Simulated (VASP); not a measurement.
VASP runs on Tl (space group P6_3/mmc) share one base input (PBE GGA, plane waves, VASP's PBE PAW potentials (set 64)) and change the settings named in each case.

**INCAR**
```
ALGO  =  Normal
EDIFF  =  1E-6
ENCUT  =  300
GGA  =  PE
ISIF  =  2
ISMEAR  =  0
LASPH  =  .True.
LCHARG  =  .False.
LMAXMIX  =  4
LREAL  =  .False.
LWAVE  =  .False.
NELM  =  100
PREC  =  Accurate
SIGMA  =  0.05
SYSTEM  =  Tl
```

KPOINTS:
```
K-points
0
gamma
7 7 2
0 0 0
```

File POSCAR:
```
Tl
11.1630830
  0.3114472050   0.0000000000   0.0000000000
 -0.1557236473   0.2697211872   0.0000000000
  0.0000000000   0.0000000000   1.0000000000
Tl
4
Cart
  0.0000000000   0.0000000000   0.0000000000
  0.0000000000   0.0000000000   0.5000000000
 -0.0000001856   0.1798142147   0.2500000000
  0.1557237433   0.0899069725   0.7500000000
```

POTCAR, in this order: Tl_d (PBE.64 set). Program: vasp_std.

```json
[
 {"change": "base run", "E(σ→0) (eV/atom)": "-2.1869", "pressure (GPa)": "1.66", "−TS (eV)": "-0.0085"},
 {"change": "GGA removed, POTCAR Tl_d (LDA.64 set)", "E(σ→0) (eV/atom)": "-2.8942", "pressure (GPa)": "?", "−TS (eV)": "?"},
 {"change": "GGA_COMPAT = .FALSE., LNONCOLLINEAR = .TRUE., LSORBIT = .TRUE., MAGMOM = 0.0 0.0 0.0 0.0 0.0 0.0 0.0 0.0 0.0 0.0 0.0 0.0, program vasp_ncl", "E(σ→0) (eV/atom)": "-2.4830", "pressure (GPa)": "?", "−TS (eV)": "?"},
 {"change": "KPOINTS 2×2×1 Γ-centred mesh", "E(σ→0) (eV/atom)": "-2.8815", "pressure (GPa)": "-0.31", "−TS (eV)": "-0.0193"}
]
```

### Question
Complete the blanks.

### Answer

- GGA removed, POTCAR Tl_d (LDA.64 set), pressure (GPa): -2.98
- GGA removed, POTCAR Tl_d (LDA.64 set), −TS (eV): -0.0084
- GGA_COMPAT = .FALSE., LNONCOLLINEAR = .TRUE., LSORBIT = .TRUE., MAGMOM = 0.0 0.0 0.0 0.0 0.0 0.0 0.0 0.0 0.0 0.0 0.0 0.0, program vasp_ncl, pressure (GPa): 1.29
- GGA_COMPAT = .FALSE., LNONCOLLINEAR = .TRUE., LSORBIT = .TRUE., MAGMOM = 0.0 0.0 0.0 0.0 0.0 0.0 0.0 0.0 0.0 0.0 0.0 0.0, program vasp_ncl, −TS (eV): -0.0078

Energies of different potentials or functionals have different zeros.  Unless said otherwise, spin-orbit coupling is left out, though it shifts the bands of the heavy elements here. At 300 eV the pressure can carry a Pulay error. −TS is the smearing term of the whole four-atom cell, not per atom. It and the pressure depend on the k-mesh, and no mesh denser than 7×7×2 is shown, so small shifts in them may not hold on a denser one.

Left out are runs that ran out of time, are held back, or changed the cell or the kind of run, fixed moments of cells without a moment, rows past the twelfth, gaps on odd meshes, pressures of charged cells and columns that move by less than the noise.

The structure comes from a computed database's Tl entry; how it stands against other phases isn't given here. The cell was not relaxed at this level, its lattice was scaled by up to 2.5 %.
